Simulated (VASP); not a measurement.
# A VASP study of Te (r2SCAN + rVV10): structure first, properties next, part 3 of 7

How well does r2SCAN + rVV10 reproduce what experiment finds for Te? The cell is relaxed first, and properties follow on it. The start is a cell from a database of measured crystal structures.

VASP 6.6.1, plane waves and PAW; the level of theory is named at each step.

So far, gap on the k-mesh (eV): 0.336 in steps 2, 3 and 4. The relaxed cell has a = 4.483, c = 5.945 Å (conventional setting).

### Step 5. Bands along the symmetry lines (r2SCAN + rVV10)

Level of this step: r2SCAN with rVV10; plane waves and PAW (Te) (VASP).

The mesh alone shows little of the dispersion and can miss band extrema, so KPOINTS_OPT adds a path through the symmetry points after the self-consistent cycle.

Input file INCAR:

```
SYSTEM = Te
PREC = Accurate
ENCUT = 400
EDIFF = 1E-06
NELM = 100
ISMEAR = 0
SIGMA = 0.05
LREAL = .FALSE.
ALGO = Normal
METAGGA = R2SCAN
LUSE_VDW = .TRUE.
IVDW_NL = 2
BPARAM = 11.95
CPARAM = 0.0093
LASPH = .TRUE.
NBANDS = 22
LORBIT = 11
LWAVE = .FALSE.
LCHARG = .FALSE.
KPAR = 2
```

Input file POSCAR:

```
Te
1.0
    4.4833029524      0.0000000000      0.0000000000
   -2.2416514762      3.8826542496      0.0000000000
    0.0000000000      0.0000000000      5.9449296644
Te
3
Direct
    0.2646617998      0.0000000000      0.3333333333
    0.0000000000      0.2646617998      0.6666666667
    0.7353382002      0.7353382002      0.0000000000
```

Input file KPOINTS:

```
Automatic mesh
0
Gamma
6 6 4
0 0 0
```

Input file KPOINTS_OPT:

```
Line mode
16
Line-mode
Reciprocal
  0.00000000   0.00000000   0.00000000 GAMMA
  0.50000000   0.00000000   0.00000000 M

  0.50000000   0.00000000   0.00000000 M
  0.33333333   0.33333333   0.00000000 K

  0.33333333   0.33333333   0.00000000 K
  0.00000000   0.00000000   0.00000000 GAMMA

  0.00000000   0.00000000   0.00000000 GAMMA
  0.00000000   0.00000000   0.50000000 A

  0.00000000   0.00000000   0.50000000 A
  0.50000000   0.00000000   0.50000000 L

  0.50000000   0.00000000   0.50000000 L
  0.33333333   0.33333333   0.50000000 H

  0.33333333   0.33333333   0.50000000 H
  0.00000000   0.00000000   0.50000000 A

  0.50000000   0.00000000   0.50000000 L
  0.50000000   0.00000000   0.00000000 M

  0.33333333   0.33333333   0.00000000 K
  0.33333333   0.33333333   0.50000000 H
```

PAW data sets: Te (PBE family, release 64).

Launch:

```
$ mpirun -np 2 vasp_std
```

Log:

```text
[... set-up lines as in an earlier step ...]
 entering main loop
       N       E                     dE             d eps       ncg     rms          rms(c)
Total rVV10 correction in eV:      0.4842237    27.8910393
Total rVV10 correction in eV:      0.4842237    27.8910393
DAV:   1    -0.868547140734E+01   -0.86855E+01   -0.54339E+03  1056   0.545E+02
DAV:   2    -0.747755614425E+02   -0.66090E+02   -0.62645E+02  1374   0.104E+02
DAV:   3    -0.787642067567E+02   -0.39886E+01   -0.39502E+01  1310   0.260E+01
DAV:   4    -0.788229423751E+02   -0.58736E-01   -0.58728E-01  1298   0.379E+00
DAV:   5    -0.788242950611E+02   -0.13527E-02   -0.13527E-02  1310   0.556E-01    0.995E+00
Total rVV10 correction in eV:      0.4823078    27.8910391
Total rVV10 correction in eV:      0.4823078    27.8910391
DAV:   6    -0.757167064503E+02    0.31076E+01   -0.39043E-01  1128   0.348E+00    0.721E+00
Total rVV10 correction in eV:      0.4920478    27.8910391
Total rVV10 correction in eV:      0.4920478    27.8910391
DAV:   7    -0.757388779853E+02   -0.22172E-01   -0.69031E-02  1350   0.139E+00    0.202E+00
Total rVV10 correction in eV:      0.4895868    27.8910391
Total rVV10 correction in eV:      0.4895868    27.8910391
DAV:   8    -0.757361724159E+02    0.27056E-02   -0.10114E-02  1206   0.481E-01    0.120E-01
Total rVV10 correction in eV:      0.4898307    27.8910391
Total rVV10 correction in eV:      0.4898307    27.8910391
DAV:   9    -0.757362641826E+02   -0.91767E-04   -0.53298E-04  1336   0.106E-01    0.827E-02
Total rVV10 correction in eV:      0.4903827    27.8910391
Total rVV10 correction in eV:      0.4903827    27.8910391
DAV:  10    -0.757363959672E+02   -0.13178E-03   -0.14462E-04  1196   0.619E-02    0.245E-02
Total rVV10 correction in eV:      0.4905991    27.8910391
Total rVV10 correction in eV:      0.4905991    27.8910391
DAV:  11    -0.757364122652E+02   -0.16298E-04   -0.22413E-05  1290   0.242E-02    0.982E-03
Total rVV10 correction in eV:      0.4906055    27.8910391
Total rVV10 correction in eV:      0.4906055    27.8910391
DAV:  12    -0.757364113044E+02    0.96078E-06   -0.13524E-06  1010   0.611E-03
Total rVV10 correction in eV:      0.4906082    27.8910391
Total rVV10 correction in eV:      0.4906082    27.8910391
Total rVV10 correction in eV:      0.4906101    27.8910391
Total rVV10 correction in eV:      0.4906101    27.8910391
   1 F= -.75736411E+02 E0= -.75736411E+02  d E =-.137962E-07
 Start KPOINTS_OPT (optional k-point list driver)
k-point batch [1-24\144]
       N       E                     dE             ncg
DAV:   1     0.167056890902E+04   -0.50271E+04     1056
DAV:   2     0.206252051469E+02   -0.16499E+04     1360
DAV:   3    -0.807963324204E+02   -0.10142E+03     1278
DAV:   4    -0.824625315334E+02   -0.16662E+01     1320
DAV:   5    -0.825029743163E+02   -0.40443E-01     1368
DAV:   6    -0.825048775828E+02   -0.19033E-02     1466
DAV:   7    -0.825048939620E+02   -0.16379E-04     1324
DAV:   8    -0.825048946894E+02   -0.72732E-06      932
[...]
k-point batch [121-144\144]
       N       E                     dE             ncg
DAV:   1     0.148903855039E+04   -0.94680E+04     1056
DAV:   2    -0.900279437848E+02   -0.15791E+04     1426
DAV:   3    -0.176979380679E+03   -0.86951E+02     1340
DAV:   4    -0.178453246363E+03   -0.14739E+01     1342
DAV:   5    -0.178483941782E+03   -0.30695E-01     1410
DAV:   6    -0.178485316623E+03   -0.13748E-02     1394
DAV:   7    -0.178485357346E+03   -0.40723E-04     1354
DAV:   8    -0.178485359398E+03   -0.20515E-05      964
DAV:   9    -0.178485359490E+03   -0.92035E-07      936
```

Run time: 2.6 min. Hardware: 2 MPI ranks of Intel Xeon 6975P-C (Granite Rapids), shared host; peak memory 0.66 GiB; 5.1 min of CPU time.

Parts of OUTCAR (step 5):

```text
   k-points           NKPTS =     24   k-points in BZ     NKDIM =     24   number of bands    NBANDS=     22

   NELECT =      18.0000    total number of electrons

 E-fermi :   5.7444

 k-point     4 :       0.5000   -0.0000    0.0000
  band No.  band energies     occupation
    ...
      5       1.0321      2.00000
      6       1.9173      2.00000
      7       2.0377      2.00000
      8       4.4452      2.00000
      9       4.7000      2.00000
     10       6.6455      0.00000
     11       6.7410      0.00000
     12       8.9133      0.00000
     13       9.5173      0.00000
     14      13.3070      0.00000
    ...

  Total       -0.0207732     -0.0207732     -0.0205034      0.0000000      0.0000000      0.0000000
  in kB       -0.3216185     -0.3216185     -0.3174413      0.0000000      0.0000000      0.0000000
  external PRESSURE =      -0.3202261 kB  Pullay stress =       0.0000000 kB

 POSITION                                       TOTAL-FORCE (eV/Angst)
 -----------------------------------------------------------------------------------
      1.18656      0.00000      1.98164        -0.003530      0.000000     -0.000000
     -0.59328      1.02759      3.96329         0.001765     -0.003057      0.000000
      1.64837      2.85506      0.00000         0.001765      0.003057     -0.000000
 -----------------------------------------------------------------------------------
    total drift:                                0.000000      0.000000      0.000000

  FREE ENERGIE OF THE ION-ELECTRON SYSTEM (eV)
  ---------------------------------------------------
  free  energy   TOTEN  =       -75.7364113044 eV

  energy  without entropy=      -75.7364112906  energy(sigma->0) =      -75.73641130

[... 13 parts as in an earlier step ...]

[... 3 further parts left out ...]
```

Spin-orbit coupling is off here; with elements this heavy it splits and shifts levels by tenths of an eV or more.

This step gave:

| Property | Result |
| --- | --- |
| bands | 22 |
| pressure | -0.03202 GPa |
| least gap on mesh and path | 0.3052 eV |
| least direct gap on mesh and path | 0.3361 eV |
| valence top at k | 0.3333, 0.3333, 0.4667 |

The electronic bands at the labelled points (eV, zero at the valence-band top; v1 is the highest filled band, c1 the lowest empty one):

```
          point     v4     v3     v2     v1    c1    c2    c3    c4
              Γ  -2.89  -1.74  -1.74  -0.85  1.11  1.11  1.76  5.29
0.53 of the way  -3.56  -1.77  -1.08  -0.90  1.02  1.24  2.24  4.06
              M  -3.69  -3.57  -1.16  -0.90  1.04  1.14  3.31  3.91
0.53 of the way  -3.49  -3.41  -2.07  -2.01  2.00  2.37  3.67  4.18
              K  -3.14  -3.14  -2.97  -2.73  3.00  3.00  3.34  5.15
0.47 of the way  -3.18  -2.00  -1.56  -1.53  1.76  1.85  2.16  4.57
              Γ  -2.89  -1.74  -1.74  -0.85  1.11  1.11  1.76  5.29
0.47 of the way  -2.64  -1.61  -1.54  -0.90  0.84  0.86  1.33  4.82
              A  -2.81  -1.45  -1.13  -1.13  0.58  0.72  0.72  4.40
0.53 of the way  -3.32  -2.12  -1.99  -1.32  1.42  2.08  2.31  4.82
              L  -3.77  -2.48  -2.14  -0.22  0.89  2.05  2.70  4.87
0.53 of the way  -4.60  -1.48  -1.23  -0.10  0.83  1.68  2.15  5.29
              H  -5.14  -1.11  -0.03  -0.03  0.31  1.54  1.54  6.20
0.53 of the way  -3.75  -2.07  -1.75  -0.89  0.90  2.20  2.39  4.95
              A  -2.81  -1.45  -1.13  -1.13  0.58  0.72  0.72  4.40
      jump to L  -3.77  -2.48  -2.14  -0.22  0.89  2.05  2.70  4.87
0.47 of the way  -3.71  -2.06  -1.84  -1.45  1.36  2.13  2.70  4.17
              M  -3.69  -3.57  -1.16  -0.90  1.04  1.14  3.31  3.91
      jump to K  -3.14  -3.14  -2.97  -2.73  3.00  3.00  3.34  5.15
0.47 of the way  -4.20  -2.73  -1.68  -1.22  2.01  2.62  2.66  5.58
              H  -5.14  -1.11  -0.03  -0.03  0.31  1.54  1.54  6.20
```

The path lowers the gap by 0.03 eV against the mesh alone, so a band edge lies off the mesh.

### Step 6. Density of states (r2SCAN + rVV10)

Here the states are counted by energy and projected on the atoms. The mesh is finer than in the run before.

Edit INCAR of step 5 so:

```diff
@@ -5,3 +5,3 @@
 NELM = 100
-ISMEAR = 0
+ISMEAR = -5
 SIGMA = 0.05
@@ -20 +20,2 @@
 KPAR = 2
+NEDOS = 2001
```

POSCAR is that of step 5.

Input file KPOINTS:

```
Automatic mesh
0
Gamma
9 9 6
0 0 0
```

Launch:

```
$ mpirun -np 2 vasp_std
```

Log:

```text
[... set-up lines as in an earlier step ...]
 entering main loop
       N       E                     dE             d eps       ncg     rms          rms(c)
Total rVV10 correction in eV:      0.4842237    27.8910393
Total rVV10 correction in eV:      0.4842237    27.8910393
DAV:   1    -0.921053710417E+01   -0.92105E+01   -0.55063E+03  2728   0.546E+02
DAV:   2    -0.750218916804E+02   -0.65811E+02   -0.62789E+02  3444   0.105E+02
DAV:   3    -0.787730995635E+02   -0.37512E+01   -0.37206E+01  3376   0.255E+01
DAV:   4    -0.788274891644E+02   -0.54390E-01   -0.54382E-01  3282   0.367E+00
DAV:   5    -0.788287444071E+02   -0.12552E-02   -0.12552E-02  3424   0.532E-01    0.995E+00
Total rVV10 correction in eV:      0.4822611    27.8910391
Total rVV10 correction in eV:      0.4822611    27.8910391
DAV:   6    -0.757203780190E+02    0.31084E+01   -0.38899E-01  2890   0.348E+00    0.721E+00
Total rVV10 correction in eV:      0.4918985    27.8910391
Total rVV10 correction in eV:      0.4918985    27.8910391
DAV:   7    -0.757424613782E+02   -0.22083E-01   -0.68817E-02  3476   0.139E+00    0.202E+00
Total rVV10 correction in eV:      0.4894741    27.8910391
Total rVV10 correction in eV:      0.4894741    27.8910391
DAV:   8    -0.757397852579E+02    0.26761E-02   -0.10013E-02  3076   0.478E-01    0.120E-01
Total rVV10 correction in eV:      0.4897189    27.8910391
Total rVV10 correction in eV:      0.4897189    27.8910391
DAV:   9    -0.757398763748E+02   -0.91117E-04   -0.53269E-04  3432   0.106E-01    0.824E-02
Total rVV10 correction in eV:      0.4902674    27.8910391
Total rVV10 correction in eV:      0.4902674    27.8910391
DAV:  10    -0.757400069777E+02   -0.13060E-03   -0.14381E-04  3134   0.616E-02    0.243E-02
Total rVV10 correction in eV:      0.4904842    27.8910391
Total rVV10 correction in eV:      0.4904842    27.8910391
DAV:  11    -0.757400231654E+02   -0.16188E-04   -0.22267E-05  3306   0.242E-02    0.958E-03
Total rVV10 correction in eV:      0.4904895    27.8910391
Total rVV10 correction in eV:      0.4904895    27.8910391
DAV:  12    -0.757400221867E+02    0.97872E-06   -0.13463E-06  2546   0.610E-03
Total rVV10 correction in eV:      0.4904925    27.8910391
Total rVV10 correction in eV:      0.4904925    27.8910391
Total rVV10 correction in eV:      0.4904944    27.8910391
Total rVV10 correction in eV:      0.4904944    27.8910391
   1 F= -.75740022E+02 E0= -.75740022E+02  d E =0.000000E+00
```

Elapsed: 1.7 min, on 2 MPI ranks; peak memory 0.72 GiB.

From OUTCAR (step 6):

```text
   k-points           NKPTS =     62   k-points in BZ     NKDIM =     62   number of bands    NBANDS=     22

   NELECT =      18.0000    total number of electrons

 E-fermi :   5.5880

 k-point     1 :       0.0000    0.0000    0.0000
  band No.  band energies     occupation
    ...
      5       2.7107      2.00000
      6       2.7107      2.00000
      7       3.8682      2.00000
      8       3.8682      2.00000
      9       4.7528      2.00000
     10       6.7123      0.00000
     11       6.7123      0.00000
     12       7.3608      0.00000
     13      10.8924      0.00000
     14      10.8924      0.00000
    ...

  Total       -0.0424293     -0.0424293     -0.0105490     -0.0000000     -0.0000000     -0.0000000
  in kB       -0.6569048     -0.6569048     -0.1633237     -0.0000000     -0.0000000     -0.0000000
  external PRESSURE =      -0.4923778 kB  Pullay stress =       0.0000000 kB

 POSITION                                       TOTAL-FORCE (eV/Angst)
 -----------------------------------------------------------------------------------
      1.18656      0.00000      1.98164         0.004133     -0.000000      0.000000
     -0.59328      1.02759      3.96329        -0.002067      0.003580     -0.000000
      1.64837      2.85506      0.00000        -0.002067     -0.003580     -0.000000
 -----------------------------------------------------------------------------------
    total drift:                                0.000000      0.000000      0.000000

  FREE ENERGIE OF THE ION-ELECTRON SYSTEM (eV)
  ---------------------------------------------------
  free  energy   TOTEN  =       -75.7400221867 eV

  energy  without entropy=      -75.7400221867  energy(sigma->0) =      -75.74002219

[... 7 parts as in an earlier step ...]

[... 9 further parts left out ...]
```

This step gave:

```
irreducible k-points : 62
free energy (TOTEN)  : -75.7400 eV
Fermi energy         : 5.588 eV
pressure             : -0.04924 GPa
valence top at k     : 0.3333, 0.3333, 0.5
```

The density of states has structure finer than the step of the table below, so its rows give means over 0.5 eV, whole bins alone (the curve runs from -12.0 to 6.7 eV). Peaks (eV: height): total -4.68: 4.22, -3.62: 3.66, -1.12: 3.46, 1.16: 3.89; Te p -4.68: 1.84, -1.12: 1.65, 1.16: 1.84, 1.92: 1.68; Te s -11.36: 1.17, -10.22: 1.91; Te d 1.16: 0.104, 4.88: 0.321, 6.17: 0.368.

States under -12.0 eV and over 6.7 eV are left out. The density of states by energy, zero at the valence-band top; means over each step; values in states/eV/cell:

```
energy (eV)    total     Te p     Te s     Te d
      -11.5     1.40   0.0401    0.916  0.00377
      -11.0    0.697   0.0224    0.459  0.00168
      -10.5     1.46   0.0387    0.999  0.00390
      -10.0     1.60   0.0452     1.11  0.00296
       -9.5    0.608   0.0173    0.438   7.3e-4
       -9.0    0.292  0.00705    0.220   9.3e-5
       -8.5   0.0677  0.00110   0.0533        0
       -8.0        0        0        0        0
       -7.5        0        0        0        0
       -7.0        0        0        0        0
       -6.5        0        0        0        0
       -6.0  0.00733  0.00287   5.7e-5        0
       -5.5    0.960    0.383   0.0104  0.00323
       -5.0     2.29    0.954   0.0263   0.0124
       -4.5     3.04     1.33   0.0549   0.0218
       -4.0     1.98    0.878   0.0581   0.0147
       -3.5     2.71     1.20   0.0838   0.0185
       -3.0     1.79    0.792   0.0642   0.0157
       -2.5     1.49    0.628   0.0503   0.0179
       -2.0     2.37     1.05   0.0767   0.0308
       -1.5     3.10     1.43    0.107   0.0411
       -1.0     3.04     1.47    0.102   0.0404
       -0.5     1.26    0.625   0.0533   0.0181
        0.0   0.0853   0.0430  0.00415  0.00110
        0.5   0.0381   0.0178  0.00196   8.8e-4
        1.0     2.85     1.35    0.130   0.0725
        1.5     2.68     1.31   0.0884   0.0763
        2.0     3.00     1.55   0.0560   0.0923
        2.5     1.98     1.09   0.0283   0.0571
        3.0     1.04    0.604   0.0124   0.0280
        3.5    0.505    0.256  0.00479   0.0218
        4.0    0.690    0.111  0.00272   0.0782
        4.5     1.55    0.139  0.00561    0.210
        5.0     1.63    0.137  0.00524    0.225
        5.5     1.29   0.0849  0.00582    0.203
        6.0     1.97    0.148   0.0106    0.324
```

The gap on this mesh is 0.34 eV. In the top eV of the valence band the largest shares in the PAW spheres are Te p 49 %; in the lowest eV of the conduction band, Te p 47 %. The rest lies in smaller channels or between the spheres.

(Continued in part 4 of 7.)

[Lines on the potential files, build, host, timing and source positions are cut from VASP's logs without a mark.]

[Logs are printed without paths, hosts, clocks, repeated set-up lines and the standing remarks that a program may print on its own settings, such as how far it seeks lower states.]

[Hosts, paths, dates, database ids (printed as entryN), source tags and the programs' standing remarks are cut or masked in the printed files.]

[A measured line is paired with the nearest computed mode of its activity, which favours agreement.]

[In band tables of VASP the shares of atoms and orbitals are scaled to a sum of 1 inside the atoms' spheres.]
